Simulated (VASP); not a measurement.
# YNiC2 with rev-vdW-DF2 + U: from relaxation to properties, part 9 of 11

What structure and properties does rev-vdW-DF2 + U give YNiC2, and how near are they to the measured ones? The start is a computed cell from the Materials Project.

VASP 6.6.1, plane waves and PAW; the level of theory is named at each step.

Still holding for the runs below: This run allows spin, but its moments start at zero, where symmetry between the spins tends to hold them, although Ni can carry a moment. Its electron count is odd, so without a moment it is a metal by construction. A U on the itinerant d states of such a compound is hard to justify; it moves the bands at the Fermi level.

So far. Step 10 (Band structure (rev-vdW-DF2 + U)): There is no gap at this level. Step 10 (Band structure (rev-vdW-DF2 + U)): Of the bands kept, 1 crosses the Fermi level on this path. The relaxed cell has a, b, c = 3.551, 4.466, 5.954 Å (conventional setting).

### Step 11. Total and projected DOS (rev-vdW-DF2 + U)

Level of this step: rev-vdW-DF2, DFT+U (Ni d 5 eV), zero-moment start; plane waves and PAW (Y_sv, Ni, C) (VASP).

Here the states are counted by energy and projected on the atoms. The mesh is finer than in the run before.

INCAR reads:

```
SYSTEM = YNiC2
PREC = Accurate
ENCUT = 520
EDIFF = 1E-06
NELM = 100
ISMEAR = -5
SIGMA = 0.05
LREAL = .FALSE.
ALGO = Normal
GGA = MK
AGGAC = 0
LUSE_VDW = .TRUE.
PARAM1 = 0.1234
PARAM2 = 0.711357
ZAB_VDW = -1.8867
LASPH = .TRUE.
NBANDS = 30
ISPIN = 2
MAGMOM = 0 0 -0 -0
LDAU = .TRUE.
LDAUTYPE = 2
LDAUL = -1 2 -1
LDAUU = 0 5 0
LDAUJ = 0 0 0
LDAUPRINT = 1
LMAXMIX = 4
LORBIT = 11
LWAVE = .FALSE.
LCHARG = .FALSE.
KPAR = 8
NEDOS = 2001
```

POSCAR reads:

```
YNiC2
1.0
    3.5512842916      0.0000000000      0.0000000000
    0.0000000000      2.2331535195      2.9770357815
    0.0000000000     -2.2331535195      2.9770357815
Y Ni C
1 1 2
Direct
    0.0000000000      0.0029138797      0.0029138797
    0.5000000000      0.6118816285      0.6118816285
    0.5000000000      0.4574592388      0.1507452529
    0.5000000000      0.1507452529      0.4574592388
```

KPOINTS reads:

```
Automatic mesh
0
Gamma
11 11 11
0 0 0
```

The projector-augmented-wave data sets are Y_sv, Ni and C (PBE family, release 64).

The run is started by

```console
mpirun -np 8 vasp_std
```

The log of the run:

```text
[... set-up lines as in an earlier step ...]
 entering main loop
       N       E                     dE             d eps       ncg     rms          rms(c)
DAV:   1     0.183686907835E+03    0.18369E+03   -0.13124E+04 26032   0.108E+03
DAV:   2    -0.105784976790E+02   -0.19427E+03   -0.17659E+03 26948   0.279E+02
DAV:   3    -0.269773253547E+02   -0.16399E+02   -0.15833E+02 30840   0.764E+01
DAV:   4    -0.274183087763E+02   -0.44098E+00   -0.43807E+00 32670   0.115E+01
DAV:   5    -0.274272608595E+02   -0.89521E-02   -0.89496E-02 30420   0.173E+00    0.347E+01
DAV:   6    -0.268456081620E+02    0.58165E+00   -0.56628E+01 36040   0.745E+01    0.276E+01
DAV:   7    -0.230330743068E+02    0.38125E+01   -0.18971E+01 33104   0.669E+01    0.227E+01
DAV:   8    -0.227994745000E+02    0.23360E+00   -0.15757E+00 38458   0.118E+01    0.128E+01
DAV:   9    -0.228182875309E+02   -0.18813E-01   -0.18594E-01 39988   0.360E+00    0.148E+00
DAV:  10    -0.227967444082E+02    0.21543E-01   -0.16626E-01 33344   0.482E+00    0.661E-01
DAV:  11    -0.227953875162E+02    0.13569E-02   -0.10838E-02 36882   0.112E+00    0.284E-01
DAV:  12    -0.227955646280E+02   -0.17711E-03   -0.78894E-04 33088   0.174E-01    0.632E-02
DAV:  13    -0.227955591875E+02    0.54405E-05   -0.12694E-04 36872   0.101E-01    0.206E-02
DAV:  14    -0.227955632637E+02   -0.40762E-05   -0.14553E-05 35112   0.293E-02    0.124E-02
DAV:  15    -0.227955635970E+02   -0.33327E-06   -0.24210E-06 24628   0.125E-02
   1 F= -.22795564E+02 E0= -.22795564E+02  d E =0.000000E+00  mag=    -0.0000
 -----------------------------------------------------------------------------
|                                                                             |
|           W    W    AA    RRRRR   N    N  II  N    N   GGGG   !!!           |
|           W    W   A  A   R    R  NN   N  II  NN   N  G    G  !!!           |
|           W    W  A    A  R    R  N N  N  II  N N  N  G       !!!           |
|           W WW W  AAAAAA  RRRRR   N  N N  II  N  N N  G  GGG   !            |
|           WW  WW  A    A  R   R   N   NN  II  N   NN  G    G                |
|           W    W  A    A  R    R  N    N  II  N    N   GGGG   !!!           |
|                                                                             |
|     Tetrahedron method does not include variations of the Fermi             |
|     occupations, so forces and stress will be inaccurate. We suggest        |
|     using a different smearing scheme ISMEAR = 1 or 2 for metals in         |
|     relaxations.                                                            |
|                                                                             |
 -----------------------------------------------------------------------------
```

Wall time 2.8 min (8 MPI ranks of AMD EPYC 7R43, shared host); peak memory 5.8 GiB; 22 min of CPU time.

OUTCAR, selected parts (step 11):

```text
   k-points           NKPTS =    216   k-points in BZ     NKDIM =    216   number of bands    NBANDS=     30

   NELECT =      29.0000    total number of electrons

atom =   2  type =  2  l = 2

 onsite density matrix

spin component  1

  0.8869  0.0000  0.0000  0.0000  0.0000
  0.0000  0.7559  0.0000  0.0000  0.0000
  0.0000  0.0000  0.9022  0.0000  0.0180
  0.0000  0.0000  0.0000  0.9371  0.0000
  0.0000  0.0000  0.0180  0.0000  0.8947

spin component  2

 occupancies and eigenvectors

  o =  0.7559  v =  0.0000  1.0000  0.0000  0.0000  0.0000  0.0000  0.0000  0.0000  0.0000  0.0000      0.0000  0.0000  0.0000  0.0000  0.0000  0.0000  0.0000  0.0000  0.0000  0.0000
  o =  0.7559  v =  0.0000  0.0000  0.0000  0.0000  0.0000  0.0000  1.0000  0.0000  0.0000  0.0000      0.0000  0.0000  0.0000  0.0000  0.0000  0.0000  0.0000  0.0000  0.0000  0.0000
  o =  0.8801  v =  0.0000  0.0000 -0.6301  0.0000  0.7765  0.0000  0.0000  0.0000  0.0000  0.0000      0.0000  0.0000  0.0000  0.0000  0.0000  0.0000  0.0000  0.0000  0.0000  0.0000
  o =  0.8801  v =  0.0000  0.0000  0.0000  0.0000  0.0000  0.0000  0.0000 -0.6301  0.0000  0.7765      0.0000  0.0000  0.0000  0.0000  0.0000  0.0000  0.0000  0.0000  0.0000  0.0000
  o =  0.8869  v =  1.0000  0.0000  0.0000  0.0000  0.0000  0.0000  0.0000  0.0000  0.0000  0.0000      0.0000  0.0000  0.0000  0.0000  0.0000  0.0000  0.0000  0.0000  0.0000  0.0000
  o =  0.8869  v =  0.0000  0.0000  0.0000  0.0000  0.0000  1.0000  0.0000  0.0000  0.0000  0.0000      0.0000  0.0000  0.0000  0.0000  0.0000  0.0000  0.0000  0.0000  0.0000  0.0000
  o =  0.9168  v =  0.0000  0.0000 -0.7765  0.0000 -0.6301  0.0000  0.0000  0.0000  0.0000  0.0000      0.0000  0.0000  0.0000  0.0000  0.0000  0.0000  0.0000  0.0000  0.0000  0.0000
  o =  0.9168  v =  0.0000  0.0000  0.0000  0.0000  0.0000  0.0000  0.0000 -0.7765  0.0000 -0.6301      0.0000  0.0000  0.0000  0.0000  0.0000  0.0000  0.0000  0.0000  0.0000  0.0000
  o =  0.9371  v =  0.0000  0.0000  0.0000  0.0000  0.0000  0.0000  0.0000  0.0000 -1.0000  0.0000      0.0000  0.0000  0.0000  0.0000  0.0000  0.0000  0.0000  0.0000  0.0000  0.0000
  o =  0.9371  v =  0.0000  0.0000  0.0000 -1.0000  0.0000  0.0000  0.0000  0.0000  0.0000  0.0000      0.0000  0.0000  0.0000  0.0000  0.0000  0.0000  0.0000  0.0000  0.0000  0.0000

 E-fermi :   6.8524

 spin component 1
 k-point     1 :       0.0000    0.0000    0.0000
  band No.  band energies     occupation
    ...
     10       2.8633      1.00000
     11       3.5105      1.00000
     12       3.7349      1.00000
     13       4.9228      1.00000
     14       5.2487      1.00000
     15       7.1933      0.00000
     16       7.4304      0.00000
     17       8.8181      0.00000
     18      10.5542      0.00000
     19      10.6189      0.00000
    ...

 k-point     2 :       0.0909    0.0000    0.0000
  band No.  band energies     occupation
    ...
     10       3.2171      1.00000
     11       3.4958      1.00000
     12       3.7417      1.00000
     13       4.8444      1.00000
     14       5.2913      1.00000
     15       7.2978      0.00000
     16       7.3608      0.00000
     17       8.5843      0.00000
     18      10.0323      0.00000
     19      10.8547      0.00000
    ...

Total vdW correction in eV:      3.8952997

  Total       -0.0276074      0.0538439     -0.0367816      0.0000000      0.0000000      0.0000000
  in kB       -0.9367382      1.8269588     -1.2480232      0.0000000      0.0000000      0.0000000
  external PRESSURE =      -0.1192675 kB  Pullay stress =       0.0000000 kB

 POSITION                                       TOTAL-FORCE (eV/Angst)
 -----------------------------------------------------------------------------------
      0.00000      0.00000      0.01735         0.000000     -0.000000      0.006426
      1.77564      0.00000      3.64319         0.000000     -0.000000     -0.032963
      1.77564      0.68494      1.81065         0.000000      0.001106      0.013269
      1.77564     -0.68494      1.81065         0.000000     -0.001106      0.013269
 -----------------------------------------------------------------------------------
    total drift:                                0.000000      0.000000     -0.000133

  FREE ENERGIE OF THE ION-ELECTRON SYSTEM (eV)
  ---------------------------------------------------
  free  energy   TOTEN  =       -22.7955635970 eV

  energy  without entropy=      -22.7955635970  energy(sigma->0) =      -22.79556360

Total vdW correction in eV:      3.8953076

 magnetization (x)
# of ion       s       p       d       f       tot
--------------------------------------------------
    1       -0.000  -0.000   0.000   0.000   0.000
    2        0.000   0.000  -0.000   0.000  -0.000
    3        0.000  -0.000   0.000   0.000  -0.000
    4        0.000  -0.000   0.000   0.000  -0.000
--------------------------------------------------
tot         -0.000  -0.000   0.000   0.000  -0.000

[... 6 parts as in an earlier step ...]

[... 10 further parts left out ...]
```

With tetrahedra the forces and stress of a metal are not exact derivatives of the energy.

Numbers from this step:

```
SCF cycles             : 15
irreducible k-points   : 216
free energy (TOTEN)    : -22.80 eV
Fermi energy           : 6.852 eV
pressure               : -0.01193 GPa
DOS at the Fermi level : 1.100 states/eV/cell
```

The density of states has structure finer than the step of the table below, so its rows give means over 0.5 eV, whole bins alone (the curve runs from -12.0 to 5.51 eV). Peaks (eV: height): total -6.05: 4.61, -3.47: 9.66, -2.99: 5.69, -2.52: 6.28; Ni d -3.47: 7.40, -2.99: 3.81, -2.52: 4.34, -2.11: 1.82; Y d 0.21: 0.505, 1.50: 0.836, 3.68: 1.32, 5.31: 2.08; C p -6.05: 1.32, -5.44: 1.06, -2.99: 0.552, 1.50: 0.515; Ni p -6.05: 0.235, -5.03: 0.156, -2.99: 0.171, -1.83: 0.167.

States under -12.0 eV and over 5.5 eV are left out; both spin channels agree and are summed. The density of states by energy, zero at the Fermi level; means over each step; 7 of 9 lines; values in states/eV/cell:

```csv
energy (eV),total,Ni d,Y d,C p,Ni p,Y p,Ni s
-10.0,0,0,0,0,0,0,0
-9.5,0.0731,0.00455,0.00169,0.00674,0.00258,0.00247,0.00824
-9.0,1.57,0.134,0.0591,0.149,0.0563,0.0616,0.160
-8.5,1.63,0.230,0.0713,0.161,0.0658,0.0488,0.102
-8.0,0.697,0.0906,0.0330,0.0749,0.0429,0.0184,0.0283
-7.5,0.381,0.0541,0.0123,0.0955,0.0141,0.0119,0.0425
-7.0,0.937,0.181,0.0268,0.276,0.0351,0.0303,0.0955
-6.5,1.58,0.371,0.0393,0.469,0.0790,0.0449,0.0742
-6.0,3.14,0.887,0.125,0.878,0.121,0.128,0.0431
-5.5,2.88,0.815,0.173,0.825,0.0724,0.119,0.0441
-5.0,2.71,0.691,0.161,0.855,0.117,0.109,0.0368
-4.5,0.452,0.155,0.0158,0.125,0.0146,0.0194,0.00379
-4.0,2.26,1.52,0.0961,0.221,0.0392,0.0437,0.0149
-3.5,6.84,5.12,0.237,0.343,0.0989,0.161,0.0813
-3.0,3.46,2.27,0.140,0.304,0.112,0.101,0.0497
-2.5,3.52,2.28,0.197,0.332,0.109,0.0617,0.0523
-2.0,2.52,1.44,0.133,0.349,0.107,0.0546,0.0452
-1.5,1.19,0.558,0.0919,0.197,0.0913,0.0210,0.0147
-1.0,0.693,0.208,0.112,0.0997,0.0425,0.0323,0.00184
-0.5,0.938,0.197,0.210,0.121,0.0602,0.0608,8.0e-4
0.0,1.21,0.282,0.334,0.147,0.0601,0.0514,0.00247
0.5,1.19,0.302,0.359,0.147,0.0453,0.0284,0.00265
1.0,0.993,0.239,0.287,0.149,0.0300,0.0223,0.00259
1.5,2.37,0.473,0.681,0.416,0.0538,0.0743,0.0154
2.0,1.95,0.362,0.606,0.327,0.0415,0.0423,0.0188
2.5,1.55,0.211,0.633,0.214,0.0361,0.0291,0.0126
3.0,1.32,0.148,0.575,0.183,0.0327,0.0299,0.00738
3.5,1.69,0.139,0.919,0.185,0.0312,0.0232,0.00764
4.0,1.85,0.111,1.10,0.200,0.0225,0.0260,0.00642
4.5,1.98,0.0996,1.24,0.172,0.0233,0.0425,0.00989
5.0,2.99,0.170,1.82,0.260,0.0573,0.0705,0.0261
```

The finer mesh and the other smearing move the Fermi level by +0.03 eV from the 8×8×8 run, a small shift, which tests the Fermi level alone. Of the states within 0.3 eV of the Fermi level, the largest shares in the PAW spheres are Y d 28 %, Ni d 23 % and C p 12 %. The rest lies in smaller channels or between the spheres.

[end of part 9 of 11]

[Lines on the potential files, build, host, timing and source positions are cut from VASP's logs without a mark.]

[Logs are printed without paths, hosts, clocks, repeated set-up lines and the standing remarks that a program may print on its own settings, such as how far it seeks lower states.]

[Hosts, paths, dates, database ids (printed as entryN), source tags and the programs' standing remarks are cut or masked in the printed files.]

[A measured line is paired with the nearest computed mode of its activity, which favours agreement.]

[In band tables of VASP the shares of atoms and orbitals are scaled to a sum of 1 inside the atoms' spheres.]
